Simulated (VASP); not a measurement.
These are vdW-DF-cx, VASP's PBE PAW potentials (set 64) (plane waves; VASP 6.6.1) values and carry that method's errors.

A VASP calculation is set up with these files.

File KPOINTS:
```
Regular mesh
0
Gamma
11 11 6
```

INCAR:
```
SYSTEM = Dy
PREC = Accurate
ENCUT = 520
EDIFF = 1E-6
NELM = 100
ALGO = Normal
LREAL = .FALSE.
LASPH = .TRUE.
ISMEAR = 1
SIGMA = 0.1
GGA = CX
LUSE_VDW = .TRUE.
AGGAC = 0.0
LMAXMIX = 6
LWAVE = .FALSE.
LCHARG = .FALSE.
IBRION = 2
ISIF = 3
NSW = 60
EDIFFG = -0.01
```

File POSCAR:
```
Dy
1
    1.7950000000    -3.1090310000     0.0000000000
    1.7950000000     3.1090310000     0.0000000000
    0.0000000000     0.0000000000     5.6500000000
Dy
2
Direct
  0.3333330000   0.6666670000   0.2500000000
  0.6666670000   0.3333330000   0.7500000000
```

POTCAR, in this order: Dy_3 (PBE.64 set). Program: vasp_std.

The run wrote:

File OSZICAR:
```
       N       E                     dE             d eps       ncg     rms          rms(c)
DAV:   1     0.562412107473E+02    0.56241E+02   -0.88019E+03  1664   0.124E+03
DAV:   2    -0.943361709629E+00   -0.57185E+02   -0.56040E+02  1689   0.315E+02
DAV:   3    -0.424112469971E+01   -0.32978E+01   -0.30569E+01  2327   0.408E+01
DAV:   4    -0.436544313535E+01   -0.12432E+00   -0.12296E+00  2201   0.876E+00
DAV:   5    -0.436903215055E+01   -0.35890E-02   -0.35859E-02  2372   0.106E+00    0.240E+01
DAV:   6    -0.436973425147E+01   -0.70210E-03   -0.25114E-02  2524   0.150E+00    0.143E+01
DAV:   7    -0.437969932104E+01   -0.99651E-02   -0.45257E-02  2499   0.204E+00    0.253E-01
DAV:   8    -0.437948420013E+01    0.21512E-03   -0.25436E-03  2109   0.407E-01    0.672E-02
DAV:   9    -0.437951232482E+01   -0.28125E-04   -0.23110E-04  2024   0.136E-01    0.331E-02
DAV:  10    -0.437950809425E+01    0.42306E-05   -0.42723E-05  2171   0.530E-02    0.435E-02
DAV:  11    -0.437950864446E+01   -0.55021E-06   -0.55966E-06  1969   0.190E-02
   1 F= -.43795086E+01 E0= -.43799214E+01  d E =-.437951E+01
       N       E                     dE             d eps       ncg     rms          rms(c)
DAV:   1    -0.459029660517E+01   -0.21079E+00   -0.38865E+00  1664   0.163E+01    0.246E+00
DAV:   2    -0.446078389525E+01    0.12951E+00   -0.31481E-01  1909   0.597E+00    0.118E+00
DAV:   3    -0.439880220143E+01    0.61982E-01   -0.14113E-01  2448   0.329E+00    0.389E-01
DAV:   4    -0.439842694203E+01    0.37526E-03   -0.85609E-03  2078   0.807E-01    0.302E-01
DAV:   5    -0.439837403394E+01    0.52908E-04   -0.10429E-03  1734   0.245E-01    0.303E-02
DAV:   6    -0.439835789859E+01    0.16135E-04   -0.77759E-05  2602   0.905E-02    0.188E-02
DAV:   7    -0.439835300609E+01    0.48925E-05   -0.48720E-06  1989   0.213E-02    0.689E-03
DAV:   8    -0.439835289057E+01    0.11552E-06   -0.75278E-07   972   0.868E-03
   2 F= -.43983529E+01 E0= -.43983174E+01  d E =-.188442E-01
       N       E                     dE             d eps       ncg     rms          rms(c)
DAV:   1    -0.440260323806E+01   -0.42502E-02   -0.75631E-02  1664   0.229E+00    0.349E-01
DAV:   2    -0.440011911435E+01    0.24841E-02   -0.61359E-03  1869   0.836E-01    0.164E-01
DAV:   3    -0.439892038837E+01    0.11987E-02   -0.25431E-03  2456   0.436E-01    0.504E-02
DAV:   4    -0.439889922369E+01    0.21165E-04   -0.19071E-04  2076   0.122E-01    0.380E-02
DAV:   5    -0.439889557878E+01    0.36449E-05   -0.20200E-05  1764   0.356E-02    0.428E-03
DAV:   6    -0.439889525706E+01    0.32172E-06   -0.12025E-06  1030   0.121E-02
   3 F= -.43988953E+01 E0= -.43988986E+01  d E =-.193866E-01
       N       E                     dE             d eps       ncg     rms          rms(c)
DAV:   1    -0.439894790169E+01   -0.52323E-04   -0.11465E-03  1664   0.282E-01    0.441E-02
DAV:   2    -0.439890906780E+01    0.38834E-04   -0.94383E-05  1889   0.103E-01    0.208E-02
DAV:   3    -0.439889037985E+01    0.18688E-04   -0.40253E-05  2466   0.548E-02    0.621E-03
DAV:   4    -0.439888988125E+01    0.49860E-06   -0.28093E-06  1373   0.152E-02
   4 F= -.43988899E+01 E0= -.43988988E+01  d E =-.193812E-01
       N       E                     dE             d eps       ncg     rms          rms(c)
DAV:   1    -0.439930892791E+01   -0.41855E-03   -0.13678E-02  1664   0.894E-01    0.752E-02
DAV:   2    -0.439912705199E+01    0.18188E-03   -0.31574E-04  2169   0.194E-01    0.541E-02
DAV:   3    -0.439903995395E+01    0.87098E-04   -0.10121E-04  2270   0.860E-02    0.277E-02
DAV:   4    -0.439903869711E+01    0.12568E-05   -0.19069E-05  2422   0.345E-02    0.138E-02
DAV:   5    -0.439903849170E+01    0.20541E-06   -0.55307E-07   877   0.681E-03
   5 F= -.43990385E+01 E0= -.43990740E+01  d E =-.148610E-03
       N       E                     dE             d eps       ncg     rms          rms(c)
DAV:   1    -0.440099403265E+01   -0.19553E-02   -0.93032E-02  1664   0.233E+00    0.195E-01
DAV:   2    -0.439976824136E+01    0.12258E-02   -0.21260E-03  2164   0.504E-01    0.141E-01
DAV:   3    -0.439917965752E+01    0.58858E-03   -0.69216E-04  2260   0.226E-01    0.699E-02
DAV:   4    -0.439917297710E+01    0.66804E-05   -0.13046E-04  2424   0.901E-02    0.346E-02
DAV:   5    -0.439917276709E+01    0.21001E-06   -0.46058E-06  1638   0.176E-02
   6 F= -.43991728E+01 E0= -.43993526E+01  d E =-.282886E-03
```

File OUTCAR:
```
------------------------ aborting loop because EDIFF is reached ----------------------------------------
  FORCE on cell =-STRESS in cart. coord.  units (eV):
  Direction    XX          YY          ZZ          XY          YZ          ZX
  --------------------------------------------------------------------------------------
  Total       -0.0083425     -0.0083425     -0.0060994      0.0000000     -0.0000000      0.0000000
  in kB       -0.2216577     -0.2216576     -0.1620574      0.0000000     -0.0000000      0.0000000
  external PRESSURE =      -0.2017909 kB  Pullay stress =       0.0000000 kB
  volume of cell :       60.30
      direct lattice vectors                 reciprocal lattice vectors
     1.778305448 -3.080115193  0.000000000     0.281166546 -0.162331591 -0.000000000
     1.778305448  3.080115193 -0.000000000     0.281166546  0.162331591  0.000000000
    -0.000000000 -0.000000000  5.504562290     0.000000000  0.000000000  0.181667487
 POSITION                                       TOTAL-FORCE (eV/Angst)
 -----------------------------------------------------------------------------------
      1.77831      1.02671      1.37614         0.000000     -0.000000     -0.000000
      1.77831     -1.02671      4.12842        -0.000000      0.000000      0.000000
 -----------------------------------------------------------------------------------
    total drift:                                0.000000      0.000098     -0.000010
  FREE ENERGIE OF THE ION-ELECTRON SYSTEM (eV)
  ---------------------------------------------------
  free  energy   TOTEN  =        -4.3991727671 eV

  energy  without entropy=       -4.3997122559  energy(sigma->0) =       -4.39935260

 reached required accuracy - stopping structural energy minimisation
```
(Selected blocks of OUTCAR.)

**CONTCAR**
```
Dy
   1.00000000000000
     1.7783054478672733   -3.0801151931125683    0.0000000000000000
     1.7783054478672733    3.0801151931125683   -0.0000000000000000
    -0.0000000000000000   -0.0000000000000000    5.5045622903757438
  Dy
     2
Direct
     0.3333330000000032    0.6666669999999968    0.2500000000000000
     0.6666669999999968    0.3333330000000032    0.7500000000000000
```

OUTCAR:
```
 val. band max:        3.3087897834   @ k =   0.3636   0.0909   0.0000

 cond. band min:       3.3150373110   @ k =   0.2727   0.0909   0.0000


 Fermi energy:         3.3140194439

 k-point     1 :       0.0000    0.0000    0.0000
  band No.  band energies     occupation
      1     -20.3315      2.00000
      2     -19.6568      2.00000
      3     -19.6568      2.00000
      4     -19.5209      2.00000
      5     -19.5209      2.00000
      6     -19.4564      2.00000
      7      -1.9427      2.00000
      8       1.0190      2.00000
      9       4.8313     -0.00000
     10       5.0808     -0.00000
     11       5.0808     -0.00000
     12       5.5951      0.00000
     13       5.8591      0.00000

 k-point     2 :       0.0909    0.0000    0.0000
  band No.  band energies     occupation
      1     -20.3107      2.00000
      2     -19.6980      2.00000
      3     -19.6712      2.00000
      4     -19.5649      2.00000
      5     -19.5257      2.00000
      6     -19.4671      2.00000
      7      -1.7353      2.00000
      8       1.2156      2.00000
      9       4.5392     -0.00000
     10       4.6172     -0.00000
     11       5.2776     -0.00000
     12       5.6216      0.00000
     13       5.9426      0.00000

 k-point     3 :       0.1818   -0.0000    0.0000
  band No.  band energies     occupation
      1     -20.2515      2.00000
      2     -19.8087      2.00000
      3     -19.7083      2.00000
      4     -19.6789      2.00000
      5     -19.5399      2.00000
      6     -19.4988      2.00000
      7      -1.1521      2.00000
      8       1.7174      2.00000
      9       3.8549     -0.00000
     10       3.9432     -0.00000
     11       5.1408     -0.00000
     12       5.6671      0.00000
     13       5.6677      0.00000

 k-point     4 :       0.2727    0.0000    0.0000
  band No.  band energies     occupation
      1     -20.1636      2.00000
      2     -19.9541      2.00000
      3     -19.8198      2.00000
...
```

The 4f electrons are frozen in the core of the lanthanide potential, so 4f levels and their magnetism are missing. The run is without spin polarisation. Dy is a metal: the band edges printed are only the mesh levels next to the Fermi energy, not a gap. Energy and stress use the plane-wave basis of the starting cell.

The crystal is elemental Dy in the hcp structure. This run relaxes it. Symmetry was kept, so distortions that lower it aren't found.
